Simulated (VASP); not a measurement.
# YSb2Rh (alpha-NaFeO2 type (invented)): single point with PBEsol

YSb2Rh (alpha-NaFeO2 type (invented)):

```xyz
4
Lattice="2.1107 1.2186 6.8936 -2.1107 1.2186 6.8936 0.0000 -2.4372 6.8936" Properties=species:S:1:pos:R:3 pbc="T T T"
Y     2.1107    1.2186    6.8936
Rh    0.0000    0.0000   10.3403
Sb    0.0000    0.0000    5.1702
Sb    0.0000    0.0000   15.5105
```

| Quantity | Value |
| --- | --- |
| Program | VASP 6.6.1 |
| Task | single point |
| Functional | PBEsol |
| Potentials or basis | VASP PAW PBE potentials, release 64 (Y_sv, Rh_pv, Sb) |
| Cutoff | 520 eV |
| k mesh | 6 × 6 × 6 |
| Occupations | gaussian, width 0.1 eV |
| Spin | no spin polarisation |

```json
{"Pressure": "-8.1 GPa", "Largest force": "2.645 eV/Å", "Band gap on the k mesh": "zero (band 18 reaches 6.81 eV, above the bottom of band 19 at 5.93 eV)"}
```

Forces in eV/Å, atoms in the order of the input:
```
Y    0.000  0.000  0.000
Rh   0.000  0.000  0.000
Sb   0.000  0.000 -2.645
Sb   0.000  0.000  2.645
```

Stress tensor (GPa, compression positive):
```
 -5.67   0.00   0.00
  0.00  -5.67   0.00
  0.00   0.00 -13.07
```

Levels at points of the mesh, in eV from the Fermi level:
| k point | band 16 | band 17 | band 18 | band 19 | band 20 | band 21 |
| --- | --- | --- | --- | --- | --- | --- |
| (0.00, 0.00, 0.00) | -0.41 | -0.41 | 0.85 | 0.90 | 0.90 | 1.82 |
| (0.50, 0.00, 0.00) | -1.40 | -0.97 | -0.72 | 0.79 | 1.12 | 1.18 |
| (0.50, 0.50, 0.00) | -0.88 | -0.87 | -0.86 | 0.05 | 0.56 | 1.35 |
| (0.50, 0.50, 0.50) | -1.36 | -1.36 | -0.81 | 1.67 | 1.67 | 2.06 |

Wall time 4.4 min on 1 thread of AMD EPYC 7R43 64-Core Processor (Zen 3), with other jobs on the host, peak memory 0.41 GiB.

Caveat: the PAW data sets were made with another functional, which shifts forces and pressure a little; spin-orbit coupling is left out, which moves the levels of the heavy elements.
